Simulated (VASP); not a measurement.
All values below come from PBE GGA, VASP's PBE PAW potentials (set 64) (plane waves; VASP).

The input files of a VASP run:

### INCAR
```
SYSTEM = Ga32As31
PREC = Normal
ENCUT = 400
EDIFF = 1E-6
NELM = 100
ALGO = Fast
LREAL = Auto
LASPH = .TRUE.
ISMEAR = 0
SIGMA = 0.05
GGA = PE
LMAXMIX = 4
LWAVE = .TRUE.
LCHARG = .FALSE.
NELMIN = 4
ISYM = 0
NELECT = 249.0
ISPIN = 2
NUPDOWN = 3
MAGMOM = 63*0.0476
LORBIT = 11
LHYPERFINE = .TRUE.
```

### POSCAR
```
Ga32As31
1.0
 11.5222104216   0.0000000000   0.0000000000
  0.0000000000  11.5222104216   0.0000000000
  0.0000000000   0.0000000000  11.5222104216
Ga As
32 31
Cart
  5.7515818170   0.0079658087   0.0051225178
  8.6421881006   2.8844891467  11.5116847476
  8.6462135035  11.5073143582   2.8809033449
  0.0037904143  11.5192967288  11.5166194130
  2.8899154199   2.8717907917   0.0059274894
  5.7628392539   5.7603381093  11.5098885006
  8.6520835984   8.6371043423   0.0077361526
  2.8860560509   0.0081362626   2.8724627981
  5.7216768405   2.8366356969   2.8425876192
  8.6760060693   5.7978589327   2.8514790117
  5.7634579978  11.5102733102   5.7689456337
  8.6742043563   2.8610470759   5.7809201773
  8.6484402029   0.0153873497   8.6350307973
 11.5155857832   5.7689992304   0.0097987412
  2.8755916831   8.6447520390  11.5175346153
  0.0161838122   2.8786337979   2.8774882931
  2.8651590256   5.7626585926   2.8806055534
  5.7593997762   8.6610559713   2.8778700804
 11.5162462490   0.0103765732   5.7723484351
  2.8647479362   2.8826188580   5.7656201705
  5.7194356012   5.8059857045   5.8051665997
  8.6468382469   8.6619846373   5.7662263828
  2.8774156087  11.5189437505   8.6485993995
  5.7642540085   2.8794700926   8.6559823031
  8.6460601210   5.7624668653   8.6570766630
 11.5175356753   8.6351942756   2.8708730130
  0.0174158118   5.7665684162   5.7679299163
  2.8894060403   8.6394128149   5.7718887911
 11.5146243734   2.8703696019   8.6391584079
  2.8884307589   5.7716669067   8.6401677962
  5.7509890131   8.6359252469   8.6412663353
  0.0048746658   8.6473128560   8.6487852482
  7.2160772276   1.4450703569   1.4470274734
 10.0747009557   4.3097417107   1.4503303750
 10.0769599922   1.4481976207   4.3064329478
  1.4438737235   1.4390144213   1.4365015148
  4.3284757694   4.3331587886   1.4489434165
  7.1883307424   7.1952018721   1.4484012032
 10.0848467378  10.0797749454   1.4386139439
  4.3270345183   1.4463424838   4.3386327269
 10.0774574302   7.1970916551   4.3371596791
  7.1934290118   1.4555711625   7.1885404133
 10.0772373433   4.3341017479   7.1950944943
 10.0810300206   1.4413236359  10.0829089567
  1.4383239183   7.2020079254   1.4384182564
  4.3176716104  10.0858780770   1.4369900969
  1.4388771676   4.3212434404   4.3218290878
  4.3268936869   7.1967336716   4.3059198303
  7.2015526333  10.0831379502   4.3222262838
  1.4384410577   1.4400133555   7.2055981159
  4.3276522275   4.3080723671   7.1976459311
  7.2165700417   7.1975201224   7.1975366798
 10.0841855208  10.0888620784   7.2067458975
  4.3213349670   1.4399288355  10.0828077271
  7.2023003625   4.3208521415  10.0818864296
 10.0841225600   7.2022253115  10.0860168390
  1.4393737334  10.0829922104   4.3217331781
  1.4458523324   7.2050497567   7.2056140535
  4.3214002922  10.0806783178   7.2060078434
  1.4403628230   4.3206267889  10.0835913423
  4.3208223393   7.2012694162  10.0833811852
  7.2026322817  10.0846120995  10.0817410389
  1.4406970281  10.0822802887  10.0826342338
```

File KPOINTS:
```
Automatic mesh
0
Gamma
1 1 1
0 0 0
```

POTCAR, in this order: Ga As (PBE.64 set). Program: vasp_gam. Read from the step before: WAVECAR.

Output of the run:

**OSZICAR**
```
       N       E                     dE             d eps       ncg     rms          rms(c)
DAV:   1    -0.257096802668E+03   -0.25710E+03   -0.12135E-05   816   0.694E-03    0.260E-03
RMM:   2    -0.257096802448E+03    0.22028E-06   -0.16628E-06   407   0.233E-03    0.103E-03
RMM:   3    -0.257096802411E+03    0.37597E-07   -0.51351E-07   432   0.109E-03    0.576E-04
RMM:   4    -0.257096802406E+03    0.47476E-08   -0.71867E-08   195   0.520E-04
   1 F= -.25709680E+03 E0= -.25707757E+03  d E =-.384628E-01  mag=     3.0000
```

OUTCAR:
```
------------------------ aborting loop because EDIFF is reached ----------------------------------------
  FORCE on cell =-STRESS in cart. coord.  units (eV):
  Direction    XX          YY          ZZ          XY          YZ          ZX
  --------------------------------------------------------------------------------------
  Total       -5.4971189     -5.4924313     -5.4144351      0.1934768      0.1549421      0.1428830
  in kB       -5.7575578     -5.7526481     -5.6709567      0.2026432      0.1622828      0.1496524
  external PRESSURE =      -5.7270542 kB  Pullay stress =       0.0000000 kB
  volume of cell :     1529.70
      direct lattice vectors                 reciprocal lattice vectors
    11.522210422  0.000000000  0.000000000     0.086788903  0.000000000  0.000000000
     0.000000000 11.522210422  0.000000000     0.000000000  0.086788903  0.000000000
     0.000000000  0.000000000 11.522210422     0.000000000  0.000000000  0.086788903
 POSITION                                       TOTAL-FORCE (eV/Angst)
 -----------------------------------------------------------------------------------
      5.75158      0.00797      0.00512        -0.006444     -0.002751      0.006434
      8.64219      2.88449     11.51168         0.006532     -0.004558     -0.010712
      8.64621     11.50731      2.88090         0.000369     -0.003380     -0.000730
      0.00379     11.51930     11.51662        -0.003247      0.005696      0.011533
      2.88992      2.87179      0.00593        -0.003347     -0.005840      0.002240
      5.76284      5.76034     11.50989        -0.003483      0.009363     -0.007720
      8.65208      8.63710      0.00774         0.003055     -0.001062     -0.000670
      2.88606      0.00814      2.87246         0.003857      0.002029     -0.008961
      5.72168      2.83664      2.84259        -0.006690      0.004848     -0.007426
      8.67601      5.79786      2.85148         0.007534     -0.001081     -0.013750
      5.76346     11.51027      5.76895        -0.004655     -0.006612     -0.003851
      8.67420      2.86105      5.78092         0.001860     -0.007678      0.011640
      8.64844      0.01539      8.63503         0.008105     -0.008721      0.001873
     11.51559      5.76900      0.00980         0.000233      0.009521     -0.009218
      2.87559      8.64475     11.51753         0.007470      0.001362      0.013240
      0.01618      2.87863      2.87749         0.003350     -0.000462     -0.002494
      2.86516      5.76266      2.88061         0.002172      0.001640      0.001467
      5.75940      8.66106      2.87787        -0.001542      0.000908     -0.000916
     11.51625      0.01038      5.77235         0.003684     -0.008646      0.004760
      2.86475      2.88262      5.76562        -0.001417     -0.001214      0.004502
      5.71944      5.80599      5.80517        -0.000965      0.010303      0.005074
      8.64684      8.66198      5.76623        -0.004319     -0.004703      0.001894
      2.87742     11.51894      8.64860         0.004050      0.006292     -0.008369
      5.76425      2.87947      8.65598        -0.007224      0.001154      0.000482
      8.64606      5.76247      8.65708         0.001964      0.009503      0.002441
     11.51754      8.63519      2.87087        -0.002903      0.000237     -0.007179
      0.01742      5.76657      5.76793         0.001390      0.003034      0.000476
      2.88941      8.63941      5.77189        -0.006743      0.000884      0.004727
     11.51462      2.87037      8.63916         0.000813     -0.004300     -0.002870
      2.88843      5.77167      8.64017        -0.003610      0.004923     -0.001801
      5.75099      8.63593      8.64127        -0.001452     -0.001345     -0.004025
      0.00487      8.64731      8.64879        -0.007883     -0.004839     -0.006318
      7.21608      1.44507      1.44703        -0.006189      0.000699     -0.001463
     10.07470      4.30974      1.45033         0.004186      0.000939     -0.004313
     10.07696      1.44820      4.30643        -0.000076     -0.002724      0.012841
      1.44387      1.43901      1.43650        -0.002293     -0.001115      0.006384
      4.32848      4.33316      1.44894        -0.000948      0.000384     -0.005414
      7.18833      7.19520      1.44840         0.009012      0.003683     -0.002316
     10.08485     10.07977      1.43861         0.003237      0.000165      0.003366
      4.32703      1.44634      4.33863        -0.007631     -0.008452     -0.007566
     10.07746      7.19709      4.33716        -0.000655      0.000219     -0.002782
      7.19343      1.45557      7.18854        -0.005817     -0.009490      0.011382
     10.07724      4.33410      7.19509         0.000045     -0.003649     -0.000985
     10.08103      1.44132     10.08291         0.006258     -0.003839     -0.003724
      1.43832      7.20201      1.43842         0.003653      0.002226      0.005808
      4.31767     10.08588      1.43699         0.002801     -0.003248      0.006890
      1.43888      4.32124      4.32183         0.003116      0.001136     -0.001732
      4.32689      7.19673      4.30592         0.001184      0.006247      0.012750
      7.20155     10.08314      4.32223         0.002347     -0.001541     -0.001168
      1.43844      1.44001      7.20560         0.001761     -0.004885     -0.003623
      4.32765      4.30807      7.19765        -0.002984      0.006006      0.001648
      7.21657      7.19752      7.19754         0.000998      0.004975      0.004600
     10.08419     10.08886      7.20675         0.002193     -0.009663     -0.003643
      4.32133      1.43993     10.08281        -0.001048     -0.000432      0.002305
      7.20230      4.32085     10.08189         0.003550      0.004284     -0.000795
     10.08412      7.20223     10.08602         0.003342      0.005113     -0.004836
      1.43937     10.08299      4.32173         0.003901      0.001865      0.002243
      1.44585      7.20505      7.20561        -0.005604      0.004357      0.000096
      4.32140     10.08068      7.20601        -0.004262     -0.000251     -0.002311
      1.44036      4.32063     10.08359        -0.002565      0.003146     -0.002048
      4.32082      7.20127     10.08338        -0.001789      0.005261     -0.002066
      7.20263     10.08461     10.08174        -0.000900     -0.006810      0.003815
      1.44070     10.08228     10.08263         0.000666      0.000890      0.000885
 -----------------------------------------------------------------------------------
    total drift:                               -0.017272      0.011603     -0.038219
  FREE ENERGIE OF THE ION-ELECTRON SYSTEM (eV)
  ---------------------------------------------------
  free  energy   TOTEN  =      -257.0968024058 eV

  energy  without entropy=     -257.0583396094  energy(sigma->0) =     -257.07757101

 total charge

# of ion       s       p       d       tot
------------------------------------------
    1        1.079   1.109   0.119   2.308
    2        1.079   1.122   0.121   2.322
    3        1.079   1.121   0.121   2.321
    4        1.077   1.118   0.121   2.316
    5        1.079   1.109   0.119   2.308
    6        1.079   1.122   0.121   2.321
    7        1.079   1.108   0.119   2.306
    8        1.079   1.108   0.119   2.306
    9        1.121   0.959   0.093   2.173
   10        1.121   0.956   0.092   2.168
   11        1.078   1.121   0.121   2.320
   12        1.121   0.953   0.092   2.166
   13        1.079   1.108   0.119   2.307
   14        1.079   1.109   0.120   2.308
   15        1.077   1.118   0.121   2.316
   16        1.079   1.122   0.121   2.321
   17        1.079   1.121   0.121   2.320
   18        1.079   1.120   0.121   2.320
   19        1.079   1.108   0.119   2.307
   20        1.079   1.121   0.121   2.320
   21        1.121   0.959   0.092   2.172
...
```
(Selected blocks of OUTCAR.)

The cell is charged, with a uniform compensating background.  The supercell is sampled at Γ alone, which is coarse: total energies, pressure and levels can be off, energies of defects by several tenths of an eV.

The cell is a supercell with a defect, built from GaAs (zinc blende): vac_As, charge +2. Its total moment is held at 3 μB (NUPDOWN = 3), a forced high-spin state and not the ground state: the highest filled spin-up level lies above the lowest empty spin-down level.
